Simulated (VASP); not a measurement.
Computed with PBEsol GGA, VASP's PBE PAW potentials (set 64) (plane waves; VASP).

Input for VASP

KPOINTS:
```
Regular mesh
0
Gamma
  7 7 1
0 0 0
```

### POSCAR
```
Ge(100) slab
1
    4.0088985087     0.0000000000     0.0000000000
    0.0000000000     4.0088985087     0.0000000000
    0.0000000000     0.0000000000    26.3692035250
Ge
8
Direct
  0.2500000000   0.5000000000   0.3101097923
  0.2500000000   0.0000000000   0.3652656475
  0.7500000000   0.0000000000   0.4190659826
  0.7500000000   0.5000000000   0.4732410105
  0.2500000000   0.5000000000   0.5267589895
  0.2500000000   0.0000000000   0.5809340174
  0.7500000000   0.0000000000   0.6347343525
  0.7500000000   0.5000000000   0.6898902077
```

INCAR:
```
! general
SYSTEM =Ge(100) slab
PREC   =Normal
ENCUT  =400   ! plane-wave cut-off (eV)
LREAL  =.FALSE.   ! projection in real space or not
LASPH  =.TRUE.

! electronic loop
EDIFF  =1E-6
NELM   =100   ! most electronic steps
NELMIN =4
ALGO   =Normal   ! blocked Davidson
LMAXMIX=4   ! l cut-off of mixed one-centre charges

! smearing
ISMEAR =1
SIGMA  =0.1

! functional
GGA    =PS

! output
LWAVE  =.FALSE.
LCHARG =.FALSE.
LORBIT =11   ! lm-projected
LVHAR  =.TRUE.

! other
LDIPOL =.TRUE.
IDIPOL =3
DIPOL  =0.5 0.5 0.5
```

POTCAR, in this order: Ge_d (PBE.64 set). Program: vasp_std. Read from the step before: WAVECAR.

Output of the run:

### OSZICAR
```
       N       E                     dE             d eps       ncg     rms          rms(c)
DAV:   1    -0.362538032017E+02   -0.36254E+02   -0.66869E-05  2879   0.780E-02    0.308E-03
DAV:   2    -0.362538032766E+02   -0.74928E-07   -0.34909E-06  1956   0.422E-02    0.185E-03
DAV:   3    -0.362538033591E+02   -0.82444E-07   -0.14339E-06  1398   0.194E-02    0.743E-04
DAV:   4    -0.362538033965E+02   -0.37460E-07   -0.54605E-07  1180   0.136E-02
   1 F= -.36253803E+02 E0= -.36253399E+02  d E =-.121307E-02
```

### OUTCAR
```
------------------------ aborting loop because EDIFF is reached ----------------------------------------
  FORCE on cell =-STRESS in cart. coord.  units (eV):
  Direction    XX          YY          ZZ          XY          YZ          ZX
  --------------------------------------------------------------------------------------
  Total       -2.7311759     -1.1558482     -0.1158814      0.0000000      0.0000000     -0.0000000
  in kB      -10.3255484     -4.3698270     -0.4381038      0.0000000      0.0000000     -0.0000000
  external PRESSURE =      -5.0444931 kB  Pullay stress =       0.0000000 kB
  volume of cell :      423.79
      direct lattice vectors                 reciprocal lattice vectors
     4.008898509  0.000000000  0.000000000     0.249445078  0.000000000  0.000000000
     0.000000000  4.008898509  0.000000000     0.000000000  0.249445078  0.000000000
     0.000000000  0.000000000 26.369203525     0.000000000  0.000000000  0.037923026
 POSITION                                       TOTAL-FORCE (eV/Angst)
 -----------------------------------------------------------------------------------
      1.00222      2.00445      8.17735        -0.000000     -0.000000     -0.011826
      1.00222      0.00000      9.63176        -0.000000     -0.000000     -0.022815
      3.00667      0.00000     11.05044        -0.000000     -0.000000     -0.005568
      3.00667      2.00445     12.47899         0.000000     -0.000000     -0.018741
      1.00222      2.00445     13.89022        -0.000000     -0.000000      0.018741
      1.00222      0.00000     15.31877        -0.000000     -0.000000      0.005568
      3.00667      0.00000     16.73744        -0.000000      0.000000      0.022815
      3.00667      2.00445     18.19186         0.000000     -0.000000      0.011826
 -----------------------------------------------------------------------------------
    total drift:                               -0.000000      0.000000      0.000000
  FREE ENERGIE OF THE ION-ELECTRON SYSTEM (eV)
  ---------------------------------------------------
  free  energy   TOTEN  =       -36.2538033965 eV

  energy  without entropy=      -36.2525903288  energy(sigma->0) =      -36.25339904

 total charge

# of ion       s       p       d       tot
------------------------------------------
    1        1.258   0.936   9.989  12.182
    2        1.144   1.239  10.018  12.400
    3        1.151   1.201  10.025  12.376
    4        1.146   1.227  10.021  12.394
    5        1.146   1.227  10.021  12.394
    6        1.151   1.201  10.025  12.376
    7        1.144   1.239  10.018  12.400
    8        1.258   0.936   9.989  12.182
--------------------------------------------------
tot          9.395   9.205  80.106  98.706
```
(Selected blocks of OUTCAR.)

### OUTCAR
```
 val. band max:       -1.0882157965   @ k =   0.2857   0.1429   0.0000

 cond. band min:      -1.0777347420   @ k =   0.0000   0.2857   0.0000


 Fermi energy:        -1.0834375919

 k-point     1 :       0.0000    0.0000    0.0000
  band No.  band energies     occupation
      1     -25.4758      2.00000
      2     -25.4662      2.00000
      3     -25.4593      2.00000
      4     -25.4338      2.00000
      5     -25.4210      2.00000
      6     -25.3799      2.00000
      7     -25.3689      2.00000
      8     -25.3665      2.00000
      9     -25.3640      2.00000
     10     -25.3578      2.00000
     11     -25.3202      2.00000
     12     -25.2842      2.00000
     13     -25.2767      2.00000
     14     -25.2560      2.00000
     15     -25.2054      2.00000
     16     -25.2046      2.00000
     17     -25.2032      2.00000
     18     -25.1969      2.00000
     19     -25.1711      2.00000
     20     -25.1698      2.00000
     21     -25.1388      2.00000
     22     -25.1383      2.00000
     23     -25.1128      2.00000
     24     -25.1124      2.00000
     25     -25.0899      2.00000
     26     -25.0898      2.00000
     27     -25.0759      2.00000
     28     -25.0759      2.00000
     29     -25.0307      2.00000
     30     -25.0305      2.00000
     31     -24.9283      2.00000
     32     -24.9278      2.00000
     33     -24.9254      2.00000
     34     -24.9253      2.00000
     35     -24.8898      2.00000
     36     -24.8898      2.00000
     37     -24.8796      2.00000
     38     -24.8795      2.00000
     39     -24.8287      2.00000
     40     -24.8285      2.00000
     41     -13.1089      2.00000
     42     -12.3372      2.00000
     43     -11.2931      2.00000
     44      -9.9402      2.00000
     45      -8.3301      2.00000
     46      -6.4363      2.00000
     47      -4.4210      2.00000
     48      -3.4075      2.00000
     49      -3.4049      2.00000
     50      -2.6402      2.00000
     51      -2.6063      2.00000
...
```

The cell is a thin slab with vacuum, built from Ge (diamond): (100) face. It is the unreconstructed 1×1 surface, run without spin polarisation; the real surface forms dimers, which this cell is too small to hold. The slab is metallic here: the band maximum and minimum printed above are only the levels nearest the Fermi energy on this k-mesh, not the edges of a gap.
